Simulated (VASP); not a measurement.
Here is the system:

```xyz
4
Lattice="1.9858 1.1465 6.6048 -1.9858 1.1465 6.6048 0.0000 -2.2930 6.6048" Properties=species:S:1:pos:R:3 pbc="T T T"
Na     0.0000     0.0000     0.0000
Y      0.0000     0.0000     9.9072
S      0.0000     0.0000     4.8147
S      0.0000     0.0000    14.9996
```

Calculation: r2SCAN meta-GGA, VASP's PBE PAW potentials (set 64) (plane waves; VASP 6.6.1). Settings: 400 eV cut-off, 8×8×8 Γ-centred mesh, Gaussian smearing of 0.010 eV, potentials Na_pv Y_sv S.

### Question
What does the run give for the energy per atom (σ→0), band gap (on the k-mesh) with the smallest direct gap where there is one?

### Answer

```json
{
  "band gap (on the k-mesh)": "2.71 eV",
  "smallest direct gap (on the k-mesh)": "3.54 eV",
  "energy per atom (σ→0)": "-12.121 eV/atom"
}
```

The structure comes from a computed database's NaYS2 entry (R-3m); how it stands against other phases isn't given here. It was relaxed first.
